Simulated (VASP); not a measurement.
# CaZn2Sb2 (P1) in VASP: single point with r2SCAN

Aim: the single point of CaZn2Sb2 with r2SCAN.

Program: VASP 6.6.1. These are calculated values, not measurements. Logs are shortened: lines on timing, memory, paths and dates and some standing lists are left out, and cuts for length are marked.

### Step 1. The cell of the first run

The typed cell holds 10 atoms: a = 7.540 Å, b = 4.175 Å, c = 7.354 Å, α = 89.37°, β = 87.46°, γ = 90.28°.

### Step 2. Single point, r2SCAN

Contents of POSCAR:

```
CaZn2Sb2
1.0
    6.5377945000      3.7531558500      0.1678700400
   -2.0966265600      3.6100223000      0.0236762400
    0.1211745100      0.1159079500      7.3525627800
Zn Ca Sb
4 2 4
Direct
    0.1577590000      0.5431080000      0.6291540000
    0.6518190000      0.9973950000      0.6367430000
    0.3260430000      0.0251300000      0.3565060000
    0.8295940000      0.4891490000      0.3728050000
    0.9809990000      0.9836860000      0.0054610000
    0.5060450000      0.4934270000      0.0233030000
    0.1870010000      0.5662370000      0.2423480000
    0.6659460000      0.9378060000      0.2559470000
    0.3413780000      0.9710730000      0.7719840000
    0.8306110000      0.4718700000      0.7520200000
```

Contents of INCAR.step1:

```
PREC = Accurate ; ENCUT = 520
ISMEAR = -1 ; SIGMA = 0.1
LREAL = F ; LASPH = T
NELM = 100 ; NBANDS = 55
GGA = PE ; ALGO = Normal
EDIFF = 1E-4 ; LWAVE = T
LCHARG = F
```

Contents of INCAR.step2:

```
PREC = Accurate ; ENCUT = 520
EDIFF = 1E-6 ; ISMEAR = -1
SIGMA = 0.1 ; LREAL = F
LASPH = T ; NELM = 100
ALGO = Normal ; ISIF = 2
LWAVE = F ; LCHARG = F
METAGGA = R2SCAN ; LMIXTAU = T
NBANDS = 55 ; ISTART = 1
```

Contents of KPOINTS:

```
Automatic mesh
0
Gamma
  3 4 3
```

Potentials or basis: VASP PAW PBE potentials, release 64 (Zn, Ca_sv, Sb).

Command:

```
cat potpaw_PBE.64/Zn/POTCAR potpaw_PBE.64/Ca_sv/POTCAR potpaw_PBE.64/Sb/POTCAR > POTCAR
cp INCAR.step1 INCAR
mpirun -np 1 vasp_std > vasp.out
cp INCAR.step2 INCAR
mpirun -np 1 vasp_std > vasp.out
```

OUTCAR:

```text
PREC = Accurate
   ENCUT = 520
   EDIFF = 1E-6
   ISMEAR = -1
   LREAL = F
   LASPH = T
   NELM = 100
   ISIF = 2
   METAGGA = R2SCAN
   ISTART = 1

 ion  position               nearest neighbor table
   1  0.158  0.543  0.629-   9 2.52  10 2.60   7 2.84   9 2.97
   2  0.652  0.997  0.637-   9 2.50  10 2.56  10 2.73   8 2.81
   3  0.326  0.025  0.357-   7 2.36   7 2.64   8 2.66   9 3.07
   4  0.830  0.489  0.373-   8 2.42   8 2.77  10 2.79   7 2.84
   5  0.981  0.984  0.005-   8 2.95   7 2.95  10 3.01  10 3.09   9 3.15   7 3.41
   6  0.506  0.493  0.023-   8 2.84   7 2.85   9 3.01  10 3.09   8 3.14   9 3.16
   7  0.187  0.566  0.242-   3 2.36   3 2.64   4 2.84   1 2.84   6 2.85   5 2.95   5 3.41
   8  0.666  0.938  0.256-   4 2.42   3 2.66   4 2.77   2 2.81   6 2.84   5 2.95   6 3.14
   9  0.341  0.971  0.772-   2 2.50   1 2.52   1 2.97   6 3.01   3 3.07   5 3.15   6 3.16
  10  0.831  0.472  0.752-   2 2.56   1 2.60   2 2.73   4 2.79   5 3.01   6 3.09   5 3.09

  LATTYP: Found a triclinic cell.
 ALAT       =     7.3544746480
 B/A-ratio  =     1.4636286806
 C/A-ratio  =     0.5676496831
 COS(alpha) =     0.0040965443
 COS(beta)  =     0.0110233974
 COS(gamma) =     0.7143267363

  Lattice vectors:

 A1 = (   0.1211745100,   0.1159079500,   7.3525627800)
 A2 = (   6.6589690100,   3.8690638000,   7.5204328200)
 A3 = (  -2.0966265600,   3.6100223000,   0.0236762400)

Analysis of symmetry for initial positions (statically):
=====================================================================
 Subroutine PRICEL returns:
 Original cell was already a primitive cell.

 Routine SETGRP: Setting up the symmetry group for a
 triclinic supercell.

 Subroutine GETGRP returns: Found  1 space group operations
 (whereof  1 operations were pure point group operations)
 out of a pool of  2 trial point group operations.

The static configuration has the point symmetry C_1 .

Analysis of symmetry for dynamics (positions and initial velocities):
=====================================================================
 Subroutine PRICEL returns:
 Original cell was already a primitive cell.

 Routine SETGRP: Setting up the symmetry group for a
 triclinic supercell.

 Subroutine GETGRP returns: Found  1 space group operations
 (whereof  1 operations were pure point group operations)
 out of a pool of  2 trial point group operations.

The dynamic configuration has the point symmetry C_1 .

[... 114 lines left out ...]
   ISIF   =      2    stress and relaxation
   ISYM   =      2    0-nonsym 1-usesym 2-fastsym
   POTIM  = 0.5000    time-step for ionic-motion
   TEBEG  =    0.0;   TEEND  =   0.0 temperature during run
   PSTRESS=    0.0 pullay stress
   NELECT =      88.0000    total number of electrons
   NUPDOWN=      -1.0000    fix difference up-down
   EMIN   =  10.00;   EMAX   =-10.00  energy-range for DOS
   EFERMI =   0.00;   METHOD = LEGACY
   ISMEAR =    -1;   SIGMA  =   0.10  broadening in eV -4-tet -1-fermi 0-gaus
   EFERMI_NEDOS =   21; number of points for ismear=-14 and -15
   IALGO  =     38    algorithm
   IMIX   =      4    mixing-type and parameters
     AMIX     =   0.40;   BMIX     =  1.00
     AMIX_MAG =   1.60;   BMIX_MAG =  1.00
  volume/ion in A,a.u.               =      23.13       156.07
  Fermi-wavevector in a.u.,A,eV,Ry     =   1.186308  2.241796 19.147831  1.407326
  Thomas-Fermi vector in A             =   2.322483
   LORBIT       =      0    0 simple, 1 ext, 2 COOP (PROOUT), +10 PAW based schemes
   METAGGA = R2SCAN    functional components
   LHFCALC =     F    Hartree Fock is set to
   AEXX    =    0.0000 exact exchange contribution
   IVDW    =     0    specifies the selected vdW correction
   LEPSILON=     F    determine dielectric tensor
   LRPA    =     F    only Hartree local field effects (RPA)
 non-spin polarized calculation
  energy-cutoff  :      520.00
  volume of cell :      231.27
 maximum number of plane-waves:      6249
   NGX = 29   NGY = 15   NGZ = 27

 number of electron      88.0000021 magnetization

 Free energy of the ion-electron system (eV)
  ---------------------------------------------------
  ext. energy  EPLUGINS =         0.00000000
  ---------------------------------------------------
  free energy    TOTEN  =      -156.04419985 eV

  energy without entropy =     -156.03353812  energy(sigma->0) =     -156.03886899

 E-fermi :   5.7992     XC(G=0): -10.5465

 val. band max:        5.6018420371   @ k =   0.0000   0.0000   0.0000
 cond. band min:       6.0578678232   @ k =   0.3333   0.5000   0.0000
 fundamental gap:      0.4560257861
 Fermi energy:         5.7991870657

 k-point     1 :       0.0000    0.0000    0.0000
  band No.  band energies     occupation
      1     -37.6657      2.00000
      2     -37.4276      2.00000
      3     -17.8891      2.00000
      4     -17.8562      2.00000
      5     -17.8291      2.00000
      6     -17.6867      2.00000
[... 1091 lines left out ...]
     54       9.4004      0.00000
     55       9.5345      0.00000

------------------------ aborting loop because EDIFF is reached ----------------------------------------

  FORCE on cell =-STRESS in cart. coord.  units (eV):
  Direction    XX          YY          ZZ          XY          YZ          ZX
  --------------------------------------------------------------------------------------
  -------------------------------------------------------------------------------------
  Total       12.4380049     16.8235651      6.0330275     -1.4106451      0.6124624     -0.8760781
  in kB       86.1680273    116.5503170     41.7956157     -9.7726690      4.2430176     -6.0692952
  external PRESSURE =      81.5046533 kB  Pullay stress =       0.0000000 kB

 VOLUME and BASIS-vectors are now :
 -----------------------------------------------------------------------------
  energy-cutoff  :      520.00
  volume of cell :      231.27
      direct lattice vectors                 reciprocal lattice vectors
     6.537794500  3.753155850  0.167870040     0.114759478  0.066669237 -0.002942296
    -2.096626560  3.610022300  0.023676240    -0.119237772  0.207764351 -0.001310150
     0.121174510  0.115907950  7.352562780    -0.002236169 -0.002191188  0.136078395

 POSITION                                       TOTAL-FORCE (eV/Angst)
 -----------------------------------------------------------------------------------
     -0.03106      2.62565      4.66524         0.624513     -0.658363     -0.187127
      2.24745      6.12080      4.81473         0.613449     -0.167058     -0.305728
      2.12211      1.35573      2.67656        -0.059983      1.867091      1.295308
      4.44333      4.92265      2.89192         1.475520     -0.703485      0.484462
      4.35181      7.23360      0.22812         0.317044      0.626166     -0.447370
      2.27671      3.68325      0.26797         0.697105     -0.677995     -1.150560
      0.06475      2.77406      1.82668        -0.660585     -3.270984      0.676724
      2.41860      5.91457      2.01586        -1.439553      1.847106      0.797923
      0.28943      4.87632      5.75636        -1.331755      0.533726     -0.607040
      4.53215      4.90804      5.67988        -0.235755      0.603796     -0.556591
 -----------------------------------------------------------------------------------
    total drift:                               -0.005530     -0.016532     -0.007931

  FREE ENERGIE OF THE ION-ELECTRON SYSTEM (eV)
  ---------------------------------------------------
  free  energy   TOTEN  =      -156.0441998529 eV

  energy  without entropy=     -156.0335381224  energy(sigma->0) =     -156.03886899
```

OUTCAR.step1:

```text
PREC = Accurate
   ENCUT = 520
   ISMEAR = -1
   LREAL = F
   LASPH = T
[... 1349 lines left out ...]
      0.06475      2.77406      1.82668        -0.656672     -3.173429      0.376861
      2.41860      5.91457      2.01586        -1.443354      1.744650      0.553082
      0.28943      4.87632      5.75636        -1.313927      0.524967     -0.346716
      4.53215      4.90804      5.67988        -0.241798      0.590586     -0.325988
 -----------------------------------------------------------------------------------
    total drift:                                0.001856     -0.000753      0.000329

  FREE ENERGIE OF THE ION-ELECTRON SYSTEM (eV)
  ---------------------------------------------------
  free  energy   TOTEN  =       -27.2305094298 eV

  energy  without entropy=      -27.2070235235  energy(sigma->0) =      -27.21876648
```

OSZICAR.step1:

```text
N       E                     dE             d eps       ncg     rms          rms(c)
DAV:   1     0.720555127422E+03    0.72056E+03   -0.38280E+04  2090   0.173E+03
DAV:   2     0.406677282505E+02   -0.67989E+03   -0.66370E+03  2090   0.434E+02
DAV:   3    -0.252752364617E+02   -0.65943E+02   -0.64591E+02  2576   0.134E+02
DAV:   4    -0.292914895463E+02   -0.40163E+01   -0.39827E+01  3308   0.254E+01
DAV:   5    -0.294462980562E+02   -0.15481E+00   -0.15460E+00  3076   0.409E+00    0.985E+00
DAV:   6    -0.272203473165E+02    0.22260E+01   -0.90053E+00  2668   0.390E+01    0.742E+00
DAV:   7    -0.272330340816E+02   -0.12687E-01   -0.22638E+00  2533   0.928E+00    0.416E+00
DAV:   8    -0.272286507062E+02    0.43834E-02   -0.10596E-01  2605   0.441E+00    0.148E+00
DAV:   9    -0.272298685706E+02   -0.12179E-02   -0.38333E-02  2780   0.413E+00    0.260E-01
DAV:  10    -0.272302228087E+02   -0.35424E-03   -0.98974E-03  3069   0.132E+00    0.133E-01
DAV:  11    -0.272303594990E+02   -0.13669E-03   -0.15268E-03  2452   0.380E-01    0.652E-02
DAV:  12    -0.272304916354E+02   -0.13214E-03   -0.54401E-04  2205   0.248E-01    0.265E-02
DAV:  13    -0.272305094298E+02   -0.17794E-04   -0.10788E-04  1444   0.143E-01
   1 F= -.27230509E+02 E0= -.27218766E+02  d E =-.234859E-01
```

Wall time 9.4 min (1 thread of AMD EPYC 9R45 (Zen 5), shared host); peak memory 0.43 GiB.

Results:

| Quantity | Value |
| --- | --- |
| Free energy | -156.0442 eV |
| Pressure | 8.2 GPa |
| Largest force | 3.405 eV/Å |
| Band gap on the k mesh | 0.46 eV (least direct gap 0.76 eV) |

Forces in eV/Å, atoms in the order of the input:
```
Zn   0.625 -0.658 -0.187
Zn   0.613 -0.167 -0.306
Zn  -0.060  1.867  1.295
Zn   1.476 -0.703  0.484
Ca   0.317  0.626 -0.447
Ca   0.697 -0.678 -1.151
Sb  -0.661 -3.271  0.677
Sb  -1.440  1.847  0.798
Sb  -1.332  0.534 -0.607
Sb  -0.236  0.604 -0.557
```

Stress tensor (GPa, compression positive):
```
 8.62 -0.98 -0.61
-0.98 11.66  0.42
-0.61  0.42  4.18
```

Caveat: the stress differs along the axes, from 4 to 12 GPa; semilocal functionals underestimate gaps, and a narrow one can read as zero; the PAW data sets were made with another functional, which shifts forces and pressure a little; spin-orbit coupling is left out, which moves the levels of the heavy elements. A k mesh can miss the band edges.
